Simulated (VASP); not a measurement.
All values below come from PBE GGA, VASP's PBE PAW potentials (set 64) (plane waves; VASP).

VASP input:

KPOINTS:
```
kpoints
0
gamma
8 8 1
0 0 0
```

File POSCAR:
```
Ni3Al(100) slab
1.0
  3.5669017092   0.0000000000   0.0000000000
  0.0000000000   3.5669017092   0.0000000000
  0.0000000000   0.0000000000  25.6876870989
Ni Al
9 3
Cartesian
  3.5669017092   1.7834508546   8.4453905932
  1.7834508546   0.0000000000   8.4453905932
  1.7834508546   1.7834508546  10.1478727781
  3.5669017092   1.7834508546  11.9418546278
  1.7834508546   0.0000000000  11.9418546278
  1.7834508546   1.7834508546  13.7308526116
  3.5669017092   1.7834508546  15.5247920843
  1.7834508546   0.0000000000  15.5247920843
  1.7834508546   1.7834508546  17.2466158209
  3.5669017092   0.0000000000  10.1674182670
  3.5669017092   0.0000000000  13.7451317135
  3.5669017092   0.0000000000  17.2641567942
```

### INCAR
```
# general
SYSTEM  = Ni3Al(100) slab
PREC    = Normal
ENCUT   = 400
LREAL   = .False.
LASPH   = .True.

# electronic loop
EDIFF   = 1E-5
NELM    = 100
NELMIN  = 4
ALGO    = Normal
LMAXMIX = 4

# smearing
ISMEAR  = 1
SIGMA   = 0.1

# functional
GGA     = PE

# spin
ISPIN   = 2
MAGMOM  = 9*0.5 3*0.0

# ions
IBRION  = 2
NSW     = 120
ISIF    = 2
EDIFFG  = -0.03

# output
LWAVE   = .True.
LCHARG  = .False.
LORBIT  = 10

# other
LDIPOL  = .True.
IDIPOL  = 3
DIPOL   = 0.5 0.5 0.5
```

POTCAR, in this order: Ni Al (PBE.64 set). Program: vasp_std.

**Question.** Estimate the energy per atom (σ→0), cell moment, band gap (on the k-mesh).

**Answer.** 
energy per atom (σ→0): -5.193 eV/atom
cell moment: 1.95 μB
band gap (on the k-mesh): none (metal, semimetal or under 0.01 eV)

File OSZICAR:
```
...
DAV:   1    -0.623151501538E+02   -0.30861E-03   -0.10518E-01  3690   0.128E+00    0.435E-02
DAV:   2    -0.623156854277E+02   -0.53527E-03   -0.28460E-03  5505   0.709E-01    0.344E-01
DAV:   3    -0.623151462975E+02    0.53913E-03   -0.25183E-03  4569   0.669E-01    0.110E-01
DAV:   4    -0.623152104634E+02   -0.64166E-04   -0.28986E-04  4732   0.294E-01    0.586E-02
DAV:   5    -0.623152274480E+02   -0.16985E-04   -0.77969E-05  3805   0.161E-01    0.592E-02
DAV:   6    -0.623152120708E+02    0.15377E-04   -0.79910E-05  3681   0.192E-01    0.294E-02
DAV:   7    -0.623152208584E+02   -0.87876E-05   -0.41309E-05  3259   0.160E-01
   2 F= -.62315221E+02 E0= -.62315075E+02  d E =-.373917E-03  mag=     1.9483
```

The cell is a thin slab with vacuum, built from Ni3Al (L1_2): (100) face.
